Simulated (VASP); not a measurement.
VASP runs on NbB (space group Cmcm) share one base input (LDA (Ceperley-Alder, Perdew-Zunger), plane waves, VASP's LDA PAW potentials (set 64)) and change the settings named in each case.

POSCAR:
```
NbB
4.6925420
  0.3529419662  -0.9356453283   0.0000000000
  0.3529419662   0.9356453283   0.0000000000
  0.0000000000   0.0000000000   0.6766908000
Nb B
2 2
Cart
  0.3529419662  -0.6636532313   0.5075181000
  0.3529419662   0.6636532313   0.1691727000
  0.3529419662  -0.1085161452   0.5075181000
  0.3529419662   0.1085161452   0.1691727000
```

### KPOINTS
```
K-points
0
Gamma
9 9 8
0 0 0
```

INCAR:
```
SYSTEM = NbB
PREC = Accurate; ENCUT = 400; LREAL = .FALSE.
LASPH = .TRUE.
EDIFF = 1E-6; NELM = 100; ALGO = Normal
LMAXMIX = 4
ISMEAR = 0; SIGMA = 0.272
ISIF = 2
LWAVE = .FALSE.; LCHARG = .FALSE.
```

POTCAR, in this order: Nb_sv B (LDA.64 set). Program: vasp_std.

| change | E(σ→0) (eV/atom) | pressure (GPa) | largest force (eV/Å) | −TS (eV) |
|---|---|---|---|---|
| base run | -10.1706 | -12.33 | 0.086 | -0.0365 |
| GGA = PS, POTCAR Nb_sv B (PBE.64 set) | -9.8361 | -8.03 | 0.054 | -0.0363 |
| GGA_COMPAT = .FALSE., LNONCOLLINEAR = .TRUE., LSORBIT = .TRUE., MAGMOM = 0.0 0.0 0.0 0.0 0.0 0.0 0.0 0.0 0.0 0.0 0.0 0.0, program vasp_ncl | -10.2156 | -12.35 | 0.088 | -0.0363 |
| KPOINTS 3×3×3 Γ-centred mesh | -10.1638 | -12.04 | 0.158 | -0.0395 |
 Energies of different potentials or functionals have different zeros.  At 400 eV the pressure can carry a Pulay error.

Left out are runs that ran out of time, are held back, or changed the cell or the kind of run, fixed moments of cells without a moment, rows past the twelfth, gaps on odd meshes, pressures of charged cells and columns that move by less than the noise.

The structure comes from a computed database's NbB entry (Cmcm); how it stands against other phases isn't given here. The cell was not relaxed at this level, forces remain on its atoms.
